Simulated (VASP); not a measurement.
These are PBEsol GGA, VASP's PBE PAW potentials (set 64) (plane waves; VASP 6.6.1) values and carry that method's errors.

VASP input:

### POSCAR
```
BaTiO3
1.0
  4.0080567871   0.0000000000   0.0000000000
  0.0000000000   4.0083374008   0.0000000000
  0.0000000000   0.0000000000   4.0134006829
Ba Ti O
1 1 3
Cart
  0.0000000000   0.0000000000   0.0134352934
  2.0040283936   2.0041687004   2.0777763672
  2.0040283936   2.0041687004   3.9275758728
  0.0000000000   2.0041687004   1.9601482768
  2.0040283936   0.0000000000   1.9597533197
```

File KPOINTS:
```
Automatic
0
Gamma
 6 6 6
0 0 0
```

KPOINTS_OPT:
```
k-points along high-symmetry lines
15
Line-mode
Reciprocal
  0.000000   0.000000   0.000000 ! GAMMA
  0.500000   0.500000   0.000000 ! S

  0.000000   0.000000   0.000000 ! GAMMA
  0.000000   0.000000   0.500000 ! Z

  0.000000   0.000000   0.000000 ! GAMMA
  0.500000   0.000000   0.000000 ! X

  0.000000   0.000000   0.000000 ! GAMMA
  0.000000   0.500000   0.000000 ! Y

  0.000000   0.000000   0.000000 ! GAMMA
  0.500000   0.000000   0.500000 ! U

  0.000000   0.000000   0.000000 ! GAMMA
  0.000000   0.500000   0.500000 ! T

  0.500000   0.500000   0.000000 ! S
  0.500000   0.500000   0.500000 ! R

  0.000000   0.000000   0.500000 ! Z
  0.500000   0.500000   0.500000 ! R
```

INCAR:
```
SYSTEM = BaTiO3
PREC = Accurate
ENCUT = 520
EDIFF = 1E-6
NELM = 100
ALGO = Normal
LREAL = .FALSE.
LASPH = .TRUE.
ISMEAR = 0
SIGMA = 0.05
GGA = PS
LMAXMIX = 4
LWAVE = .TRUE.
LCHARG = .FALSE.
LORBIT = 11
ISIF = 2
```

POTCAR, in this order: Ba_sv Ti_sv O (PBE.64 set). Program: vasp_std.

Output of the run:

**OSZICAR**
```
       N       E                     dE             d eps       ncg     rms          rms(c)
DAV:   1     0.460410925639E+03    0.46041E+03   -0.21391E+04  3072   0.181E+03
DAV:   2    -0.452777110773E+01   -0.46494E+03   -0.45697E+03  3808   0.490E+02
DAV:   3    -0.501724863832E+02   -0.45645E+02   -0.45152E+02  4568   0.147E+02
DAV:   4    -0.520925521221E+02   -0.19201E+01   -0.19191E+01  4368   0.276E+01
DAV:   5    -0.521615575650E+02   -0.69005E-01   -0.69003E-01  4248   0.383E+00    0.235E+01
DAV:   6    -0.421967060590E+02    0.99649E+01   -0.69708E+01  4792   0.766E+01    0.102E+01
DAV:   7    -0.421587963145E+02    0.37910E-01   -0.11461E+01  3984   0.247E+01    0.669E+00
DAV:   8    -0.419938444689E+02    0.16495E+00   -0.13806E+00  4096   0.115E+01    0.238E+00
DAV:   9    -0.420006483072E+02   -0.68038E-02   -0.19707E-01  3696   0.323E+00    0.104E+00
DAV:  10    -0.419928821219E+02    0.77662E-02   -0.83707E-02  4160   0.261E+00    0.494E-01
DAV:  11    -0.419904148544E+02    0.24673E-02   -0.21773E-02  4456   0.108E+00    0.116E-01
DAV:  12    -0.419902077554E+02    0.20710E-03   -0.16977E-03  3696   0.393E-01    0.372E-02
DAV:  13    -0.419902467265E+02   -0.38971E-04   -0.47505E-04  4280   0.206E-01    0.555E-02
DAV:  14    -0.419902043695E+02    0.42357E-04   -0.17596E-04  4264   0.996E-02    0.109E-02
DAV:  15    -0.419902035502E+02    0.81934E-06   -0.14553E-05  4216   0.250E-02    0.390E-03
DAV:  16    -0.419902045472E+02   -0.99707E-06   -0.63660E-06  3400   0.216E-02
   1 F= -.41990205E+02 E0= -.41990205E+02  d E =-.401534E-26
       N       E                     dE             ncg
       N       E                     dE             ncg
```

File OUTCAR:
```
------------------------ aborting loop because EDIFF is reached ----------------------------------------
  FORCE on cell =-STRESS in cart. coord.  units (eV):
  Direction    XX          YY          ZZ          XY          YZ          ZX
  --------------------------------------------------------------------------------------
  Total       -1.1368661     -1.1436788      0.0927348      0.0000000      0.0000000      0.0000000
  in kB      -28.2494008    -28.4186852      2.3043188      0.0000000      0.0000000      0.0000000
  external PRESSURE =     -18.1212557 kB  Pullay stress =       0.0000000 kB
  volume of cell :       64.48
      direct lattice vectors                 reciprocal lattice vectors
     4.008056787  0.000000000  0.000000000     0.249497463  0.000000000  0.000000000
     0.000000000  4.008337401  0.000000000     0.000000000  0.249479996  0.000000000
     0.000000000  0.000000000  4.013400683     0.000000000  0.000000000  0.249165254
 POSITION                                       TOTAL-FORCE (eV/Angst)
 -----------------------------------------------------------------------------------
      0.00000      0.00000      0.01344         0.000000      0.000000     -0.005675
      2.00403      2.00417      2.07778         0.000000      0.000000     -0.002871
      2.00403      2.00417      3.92758         0.000000      0.000000     -0.001718
      0.00000      2.00417      1.96015         0.000000      0.000000      0.004012
      2.00403      0.00000      1.95975         0.000000      0.000000      0.006252
 -----------------------------------------------------------------------------------
    total drift:                                0.000000      0.000000     -0.000119
  FREE ENERGIE OF THE ION-ELECTRON SYSTEM (eV)
  ---------------------------------------------------
  free  energy   TOTEN  =       -41.9902045472 eV

  energy  without entropy=      -41.9902045472  energy(sigma->0) =      -41.99020455

 total charge

# of ion       s       p       d       tot
------------------------------------------
    1        2.003   5.633   0.334   7.969
    2        2.218   6.276   1.748  10.241
    3        1.563   3.450   0.000   5.013
    4        1.558   3.445   0.000   5.002
    5        1.558   3.445   0.000   5.002
--------------------------------------------------
tot          8.899  22.247   2.082  33.228
```
(Selected blocks of OUTCAR.)

The compound is BaTiO3 in the tetragonal perovskite structure. This periodic cell, without surfaces, stands for a film held at an in-plane strain of +1 % and +1 %. Symmetry keeps its polarisation along c, out of the plane. Tensile strain favours in-plane polarisation, which this run doesn't allow, so the cell needn't be the film's ground state.
